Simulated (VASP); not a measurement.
Calculation: PBEsol GGA, VASP's PBE PAW potentials (set 64) (plane waves; VASP).

The input files of a VASP run:

### KPOINTS
```
Automatic
0
Gamma
  15 15 15
0 0 0
```

### POSCAR
```
ZnSe
1
   -0.0000000000     2.8172648088     2.8172648088
    2.8172648088     0.0000000000     2.8172648088
    2.8172648088     2.8172648088     0.0000000000
Zn Se
1 1
Direct
  0.0000000000   0.0000000000   0.0000000000
  0.2500000000   0.2500000000   0.2500000000
```

**INCAR**
```
SYSTEM  =  ZnSe
PREC  =  Accurate; ENCUT  =  400; LREAL  =  .FALSE.
LASPH  =  .TRUE.; NBANDS  =  39
EDIFF  =  1E-7; NELM  =  100; ALGO  =  Normal
LMAXMIX  =  4
ISMEAR  =  0; SIGMA  =  0.01
GGA  =  PS
LWAVE  =  .FALSE.; LCHARG  =  .FALSE.; NEDOS  =  1001
LOPTICS  =  .TRUE.; CSHIFT  =  0.1
```

POTCAR, in this order: Zn Se (PBE.64 set). Program: vasp_std.

Output of the run:

OUTCAR:
```
 ion  position               nearest neighbor table
   1  0.000  0.000  0.000-   2 2.44   2 2.44   2 2.44   2 2.44
   2  0.250  0.250  0.250-   1 2.44   1 2.44   1 2.44   1 2.44
  LATTYP: Found a face centered cubic cell.
 ALAT       =     5.6345296176
 Subroutine PRICEL returns:
 Original cell was already a primitive cell.
 Subroutine GETGRP returns: Found 24 space group operations
The static configuration has the point symmetry T_d .
The dynamic configuration has the point symmetry T_d .
 Subroutine INISYM returns: Found 24 space group operations
 Subroutine IBZKPT returns following result:
 Found    120 irreducible k-points:

 Following reciprocal coordinates:
            Coordinates               Weight
  0.000000  0.000000  0.000000      1.000000
  0.066667  0.000000  0.000000      8.000000
  0.133333  0.000000  0.000000      8.000000
  0.200000  0.000000  0.000000      8.000000
  0.266667  0.000000  0.000000      8.000000
  0.333333  0.000000  0.000000      8.000000
  0.400000  0.000000  0.000000      8.000000
  0.466667  0.000000  0.000000      8.000000
  0.066667  0.066667  0.000000      6.000000
  0.133333  0.066667  0.000000     24.000000
  0.200000  0.066667  0.000000     24.000000
  0.266667  0.066667  0.000000     24.000000
  0.333333  0.066667  0.000000     24.000000
  0.400000  0.066667  0.000000     24.000000
  0.466667  0.066667  0.000000     24.000000
 -0.466667  0.066667  0.000000     24.000000
 -0.400000  0.066667  0.000000     24.000000
 -0.333333  0.066667  0.000000     24.000000
 -0.266667  0.066667  0.000000     24.000000
 -0.200000  0.066667  0.000000     24.000000
 -0.133333  0.066667  0.000000     24.000000
 -0.066667  0.066667  0.000000     12.000000
  0.133333  0.133333  0.000000      6.000000
  0.200000  0.133333  0.000000     24.000000
  0.266667  0.133333  0.000000     24.000000
  0.333333  0.133333  0.000000     24.000000
  0.400000  0.133333  0.000000     24.000000
  0.466667  0.133333  0.000000     24.000000
 -0.466667  0.133333  0.000000     24.000000
 -0.400000  0.133333  0.000000     24.000000
 -0.333333  0.133333  0.000000     24.000000
 -0.266667  0.133333  0.000000     24.000000
 -0.200000  0.133333  0.000000     24.000000
 -0.133333  0.133333  0.000000     12.000000
  0.200000  0.200000  0.000000      6.000000
  0.266667  0.200000  0.000000     24.000000
  0.333333  0.200000  0.000000     24.000000
  0.400000  0.200000  0.000000     24.000000
  0.466667  0.200000  0.000000     24.000000
 -0.466667  0.200000  0.000000     24.000000
   k-points           NKPTS =    120   k-points in BZ     NKDIM =    120   number of bands    NBANDS=     39
   number of dos      NEDOS =   1001   number of ions     NIONS =      2
   total plane-waves  NPLWV =  21952
   dimension x,y,z NGX =    28 NGY =   28 NGZ =   28
   dimension x,y,z NGXF=    56 NGYF=   56 NGZF=   56
   ions per type =               1   1
   PREC   = accura    normal or accurate (medium, high low for compatibility)
   ISTART =      0    job   : 0-new  1-cont  2-samecut
   ICHARG =      2    charge: 1-file 2-atom 10-const
   ISPIN  =      1    spin polarized calculation?
   LNONCOLLINEAR =      F non collinear calculations
   LSORBIT =      F    spin-orbit coupling
   INIWAV =      1    electr: 0-lowe 1-rand  2-diag
   ENCUT  =  400.0 eV  29.40 Ry    5.42 a.u.   6.50  6.50  6.50*2*pi/ulx,y,z
   NELM   =    100;   NELMIN=  2; NELMDL= -5     # of ELM steps
   EDIFF  = 0.1E-06   stopping-criterion for ELM
   LREAL  =      F    real-space projection
   NLSPLINE    = F    spline interpolate recip. space projectors
   LMAXMIX     =    4 max onsite mixed and CHGCAR
...
```

### OSZICAR
```
       N       E                     dE             d eps       ncg     rms          rms(c)
DAV:   1     0.115760332457E+03    0.11576E+03   -0.53598E+03 10306   0.438E+02
DAV:   2     0.453897633350E+01   -0.11122E+03   -0.94159E+02  9706   0.145E+02
DAV:   3    -0.692251897744E+01   -0.11461E+02   -0.11225E+02 11394   0.408E+01
DAV:   4    -0.707634722822E+01   -0.15383E+00   -0.15372E+00 10957   0.494E+00
DAV:   5    -0.707659619628E+01   -0.24897E-03   -0.24897E-03 10749   0.191E-01    0.504E+00
DAV:   6    -0.680168097148E+01    0.27492E+00   -0.16124E-01 12649   0.112E+01    0.381E+00
DAV:   7    -0.677604681737E+01    0.25634E-01   -0.39262E-02 11317   0.138E+00    0.171E+00
DAV:   8    -0.677239355565E+01    0.36533E-02   -0.25980E-03 11792   0.529E-01    0.356E-01
DAV:   9    -0.677217613122E+01    0.21742E-03   -0.10429E-03 10759   0.112E-01    0.492E-02
DAV:  10    -0.677219848638E+01   -0.22355E-04   -0.50557E-05 11309   0.307E-02    0.335E-02
DAV:  11    -0.677221607241E+01   -0.17586E-04   -0.95054E-06 10716   0.106E-02    0.185E-02
DAV:  12    -0.677221641768E+01   -0.34527E-06   -0.22900E-07 10887   0.196E-03    0.223E-03
DAV:  13    -0.677221651587E+01   -0.98185E-07   -0.12693E-07 10852   0.135E-03
   1 F= -.67722165E+01 E0= -.67722165E+01  d E =-.163839E-12
 imaginary and real dielectric function
```

OUTCAR:
```
------------------------ aborting loop because EDIFF is reached ----------------------------------------
  FORCE on cell =-STRESS in cart. coord.  units (eV):
  Direction    XX          YY          ZZ          XY          YZ          ZX
  --------------------------------------------------------------------------------------
  Total       -0.0062038     -0.0062038     -0.0062038     -0.0000000     -0.0000000     -0.0000000
  in kB       -0.2222567     -0.2222567     -0.2222567     -0.0000000     -0.0000000     -0.0000000
  external PRESSURE =      -0.2222567 kB  Pullay stress =       0.0000000 kB
  volume of cell :       44.72
      direct lattice vectors                 reciprocal lattice vectors
     0.000000000  2.817264809  2.817264809    -0.177477104  0.177477104  0.177477104
     2.817264809  0.000000000  2.817264809     0.177477104 -0.177477104  0.177477104
     2.817264809  2.817264809  0.000000000     0.177477104  0.177477104 -0.177477104
  FREE ENERGIE OF THE ION-ELECTRON SYSTEM (eV)
  ---------------------------------------------------
  free  energy   TOTEN  =        -6.7722165159 eV

  energy  without entropy=       -6.7722165159  energy(sigma->0) =       -6.77221652

 plasma frequency squared (from intraband transitions) (eV^2)
  --------------------------------------------------------------------------------------
       0.000       0.000       0.000
       0.000       0.000       0.000
       0.000       0.000       0.000

 plasma frequency squared (from interband transitions, int dw w eps(2)(w)) (eV^2)
  --------------------------------------------------------------------------------------
     312.640       0.000      -0.000      -0.000       0.000      -0.000
      -0.000       0.000     312.640       0.000      -0.000       0.000
       0.000       0.000      -0.000      -0.000     312.640       0.000
```
(Selected blocks of OUTCAR.)

The compound is ZnSe in the zinc blende structure. It was relaxed first.
